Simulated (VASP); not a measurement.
A VASP calculation is set up with these files.

### INCAR
```
SYSTEM = CdS
PREC = Accurate
ENCUT = 180
EDIFF = 1E-6
NELM = 100
ALGO = Normal
LREAL = .FALSE.
LASPH = .TRUE.
ISMEAR = 0
SIGMA = 0.05
GGA = PE
LMAXMIX = 4
LWAVE = .FALSE.
LCHARG = .FALSE.
ISIF = 3
IBRION = 2
NSW = 40
EDIFFG = -0.01
```

**POSCAR**
```
CdS
1
    0.0000000000     2.9100000000     2.9100000000
    2.9100000000     0.0000000000     2.9100000000
    2.9100000000     2.9100000000     0.0000000000
Cd S
1 1
Direct
  0.0000000000   0.0000000000   0.0000000000
  0.2500000000   0.2500000000   0.2500000000
```

KPOINTS:
```
Automatic mesh
0
Gamma
6 6 6
0 0 0
```

POTCAR, in this order: Cd S (PBE.64 set). Program: vasp_std.

Output

standard output:
```
 POSCAR found type information on POSCAR CdS
 POSCAR found :  2 types and       2 ions
 Reading from existing POTCAR
 Reading from existing POTCAR
 LDA part: xc-table for (Slater+PW92), standard interpolation
 POSCAR, INCAR and KPOINTS ok, starting setup
 WAVECAR not read
 entering main loop
       N       E                     dE             d eps       ncg     rms          rms(c)
DAV:   1     0.343847198974E+02    0.34385E+02   -0.56039E+03   490   0.537E+02
DAV:   2    -0.472990454858E+01   -0.39115E+02   -0.38377E+02   531   0.144E+02
DAV:   3    -0.548579077837E+01   -0.75589E+00   -0.75508E+00   436   0.190E+01
DAV:   4    -0.549029782171E+01   -0.45070E-02   -0.45066E-02   511   0.156E+00
DAV:   5    -0.549033492926E+01   -0.37108E-04   -0.37107E-04   451   0.130E-01    0.180E+01
DAV:   6    -0.428919695043E+01    0.12011E+01   -0.30377E+00   416   0.247E+01    0.831E+00
DAV:   7    -0.427963844753E+01    0.95585E-02   -0.51690E-01   426   0.672E+00    0.369E+00
DAV:   8    -0.428607589740E+01   -0.64374E-02   -0.40408E-02   416   0.177E+00    0.533E-01
DAV:   9    -0.428448559602E+01    0.15903E-02   -0.40688E-03   436   0.574E-01    0.159E-01
DAV:  10    -0.428466324392E+01   -0.17765E-03   -0.80944E-04   451   0.172E-01    0.748E-02
DAV:  11    -0.428469086690E+01   -0.27623E-04   -0.13013E-04   421   0.120E-01    0.200E-02
DAV:  12    -0.428469533705E+01   -0.44702E-05   -0.14758E-05   431   0.382E-02    0.953E-03
DAV:  13    -0.428469622139E+01   -0.88434E-06   -0.19216E-06   415   0.946E-03
   1 F= -.42846962E+01 E0= -.42846962E+01  d E =-.428470E+01
 bond charge predicted

 -----------------------------------------------------------------------------
|                                                                             |
|     EEEEEEE  RRRRRR   RRRRRR   OOOOOOO  RRRRRR      ###     ###     ###     |
|     E        R     R  R     R  O     O  R     R     ###     ###     ###     |
|     E        R     R  R     R  O     O  R     R     ###     ###     ###     |
|     EEEEE    RRRRRR   RRRRRR   O     O  RRRRRR       #       #       #      |
|     E        R   R    R   R    O     O  R   R                               |
|     E        R    R   R    R   O     O  R    R      ###     ###     ###     |
|     EEEEEEE  R     R  R     R  OOOOOOO  R     R     ###     ###     ###     |
|                                                                             |
|     Orbital orthonormalization failed in the inversion of matrix            |
|     LAPACK: Routine ZPOTRF failed! kpoint: 1 spin: 1                        |
|                                                                             |
|     Possible solutions for this issue are:                                  |
|     - Please check whether the atoms are too close to each other.           |
|     - Decreasing POTIM might help during relaxations or MDs.                |
|     - Deleting CHGCAR or WAVECAR if incompatible with the structure.        |
|     - Try calculating without symmetrizing (ISYM = 0 or ISYM = -1).         |
|                                                                             |
|       ---->  I REFUSE TO CONTINUE WITH THIS SICK JOB ... BYE!!! <----       |
|                                                                             |
 -----------------------------------------------------------------------------
```

### Question
From input and log, find the fault in this run and mend it.

### Answer
The cause: ENCUT is too low for a cell relaxation, so Pulay stress biases the volume. VASP stops with an error: Orbital orthonormalization failed in the inversion of matrix LAPACK: Routine ZPOTRF failed! kpoint: 1 spin: 1 Possible solutions for this issue are: - Please check whether the atoms are too close to each other. - Decreasing POTIM might help during relaxations or MDs. - Deleting CHGCAR or WAVECAR if incompatible with the structure. - Try calculating without symmetrizing (ISYM = 0 or ISYM = -1). ----> I REFUSE TO CONTINUE WITH THIS SICK JOB ... BYE!!! <---- To mend it, set ENCUT = 400.

The mended run (PBE GGA, plane waves, VASP's PBE PAW potentials (set 64)) converges, and its OSZICAR ends with
```
   3 F= -.61343837E+01 E0= -.61343837E+01  d E =-.253785E-01
```

The compound is CdS in the zinc blende structure, a metastable form; wurtzite is the usual one. The mended run relaxed the cell, from a cubic lattice constant of 5.82 Å to 5.92 Å, with the plane-wave basis of the starting cell.
